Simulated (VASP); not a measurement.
Method: PBEsol GGA, VASP's PBE PAW potentials (set 64) (plane waves; VASP).

VASP ran on this input.

**POSCAR**
```
MgI2
1
    2.0629213225    -3.5730841243     0.0000000000
    2.0629213225     3.5730841243    -0.0000000000
   -0.0000000000     0.0000000000     7.0131302462
Mg I
1 2
Direct
  0.0000000000   0.0000000000   0.0000000000
  0.3333330000   0.6666670000   0.2383892088
  0.6666670000   0.3333330000   0.7616107912
```

INCAR:
```
ALGO=Normal
EDIFF=1E-7
ENCUT=520
GGA=PS
ICHARG=11
ISMEAR=0
LASPH=.True.
LCHARG=.False.
LMAXMIX=4
LORBIT=11
LREAL=.False.
LWAVE=.False.
NELM=100
PREC=Accurate
SIGMA=0.05
SYSTEM=MgI2
```

File KPOINTS:
```
k-points along high-symmetry lines
10
Line-mode
Reciprocal
  0.000000   0.000000   0.000000 ! GAMMA
  0.500000   0.000000   0.000000 ! M

  0.500000   0.000000   0.000000 ! M
  0.333333   0.333333   0.000000 ! K

  0.333333   0.333333   0.000000 ! K
  0.000000   0.000000   0.000000 ! GAMMA

  0.000000   0.000000   0.000000 ! GAMMA
  0.000000   0.000000   0.500000 ! A

  0.000000   0.000000   0.500000 ! A
  0.500000   0.000000   0.500000 ! L

  0.500000   0.000000   0.500000 ! L
  0.333333   0.333333   0.500000 ! H

  0.333333   0.333333   0.500000 ! H
  0.000000   0.000000   0.500000 ! A

  0.500000   0.000000   0.500000 ! L
  0.500000   0.000000   0.000000 ! M

  0.333333   0.333333   0.500000 ! H
  0.333333   0.333333   0.000000 ! K
```

POTCAR, in this order: Mg I (PBE.64 set). Program: vasp_std. Read from the step before: CHGCAR.

Problem. What will the output report for the number of irreducible k-points (NKPTS), largest plane-wave count, number of space-group operations, FFT grid (NGX, NGY, NGZ)?

Solution. 
The number of irreducible k-points (NKPTS) is 90 and the largest plane-wave count is 2816. The number of space-group operations is 12. The FFT grid (NGX, NGY, NGZ) comes out as 32 × 32 × 54.

The compound is MgI2 in the 1T layered structure. It was relaxed first.
